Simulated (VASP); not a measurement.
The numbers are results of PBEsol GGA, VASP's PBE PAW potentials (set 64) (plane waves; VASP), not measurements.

VASP input:

### KPOINTS
```
Regular mesh
0
gamma
6 6 9
0 0 0
```

File POSCAR:
```
IrO2
1
    4.4863191947     0.0000000000     0.0000000000
    0.0000000000     4.4863191947     0.0000000000
    0.0000000000     0.0000000000     3.1624045166
Ir O
2 4
Direct
  0.0000000000   0.0000000000   0.0000000000
  0.5000000000   0.5000000000   0.5000000000
  0.3086750000   0.3086750000   0.0000000000
  0.8086750000   0.1913250000   0.5000000000
  0.1913250000   0.8086750000   0.5000000000
  0.6913250000   0.6913250000   0.0000000000
```

INCAR:
```
ISIF = 3   # ions, shape and volume
NELM = 100   # most electronic steps
EDIFFG = -0.02   # ionic stop
IBRION = 2
NSW = 60
ALGO = Normal
PREC = Accurate
SYSTEM = IrO2
LCHARG = .FALSE.
GGA = PS   # PBEsol
ENCUT = 530   # plane-wave cut-off (eV)
SIGMA = 0.1
LMAXMIX = 6   # l cut-off of mixed one-centre charges
LWAVE = .FALSE.
LREAL = .FALSE.   # projection in real space or not
LASPH = .TRUE.
ISMEAR = 1   # Methfessel-Paxton
EDIFF = 1E-6   # SCF stop (eV)
```

POTCAR, in this order: Ir O (PBE.64 set). Program: vasp_std.

Output of the run:

File OSZICAR:
```
       N       E                     dE             d eps       ncg     rms          rms(c)
DAV:   1     0.478393071659E+03    0.47839E+03   -0.21807E+04  2500   0.170E+03
DAV:   2     0.930411619614E+01   -0.46909E+03   -0.45949E+03  2553   0.479E+02
DAV:   3    -0.504877274716E+02   -0.59792E+02   -0.58246E+02  3742   0.163E+02
DAV:   4    -0.527996071158E+02   -0.23119E+01   -0.22955E+01  3040   0.316E+01
DAV:   5    -0.528672162403E+02   -0.67609E-01   -0.67543E-01  3364   0.562E+00    0.513E+01
DAV:   6    -0.463303813124E+02    0.65368E+01   -0.46013E+01  3758   0.610E+01    0.227E+01
DAV:   7    -0.457045699422E+02    0.62581E+00   -0.58214E+00  3801   0.284E+01    0.151E+01
DAV:   8    -0.455662735117E+02    0.13830E+00   -0.58620E-01  3983   0.853E+00    0.843E-01
DAV:   9    -0.455624852785E+02    0.37882E-02   -0.30057E-02  3016   0.128E+00    0.451E-01
DAV:  10    -0.455605425074E+02    0.19428E-02   -0.70556E-03  3369   0.969E-01    0.142E-01
DAV:  11    -0.455604127050E+02    0.12980E-03   -0.14194E-03  3028   0.277E-01    0.523E-02
DAV:  12    -0.455604020021E+02    0.10703E-04   -0.98384E-05  3747   0.127E-01    0.199E-02
DAV:  13    -0.455604028048E+02   -0.80272E-06   -0.10108E-05  2990   0.239E-02    0.315E-03
DAV:  14    -0.455604027031E+02    0.10165E-06   -0.36830E-07  1718   0.625E-03
   1 F= -.45560403E+02 E0= -.45560707E+02  d E =-.455604E+02
```

**OUTCAR**
```
------------------------ aborting loop because EDIFF is reached ----------------------------------------
  FORCE on cell =-STRESS in cart. coord.  units (eV):
  Direction    XX          YY          ZZ          XY          YZ          ZX
  --------------------------------------------------------------------------------------
  Total       -0.0201820     -0.0201820      0.0774721      0.0000000      0.0000000      0.0000000
  in kB       -0.5080168     -0.5080168      1.9501050      0.0000000      0.0000000      0.0000000
  external PRESSURE =       0.3113572 kB  Pullay stress =       0.0000000 kB
  volume of cell :       63.65
      direct lattice vectors                 reciprocal lattice vectors
     4.486319195  0.000000000  0.000000000     0.222899878  0.000000000  0.000000000
     0.000000000  4.486319195  0.000000000     0.000000000  0.222899878  0.000000000
     0.000000000  0.000000000  3.162404517     0.000000000  0.000000000  0.316215081
  FREE ENERGIE OF THE ION-ELECTRON SYSTEM (eV)
  ---------------------------------------------------
  free  energy   TOTEN  =       -45.5604027031 eV

  energy  without entropy=      -45.5613149336  energy(sigma->0) =      -45.56070678

 reached required accuracy - stopping structural energy minimisation
```
(Selected blocks of OUTCAR.)

The compound is IrO2 in the rutile structure. It was relaxed first. The start is the result of an earlier pass.
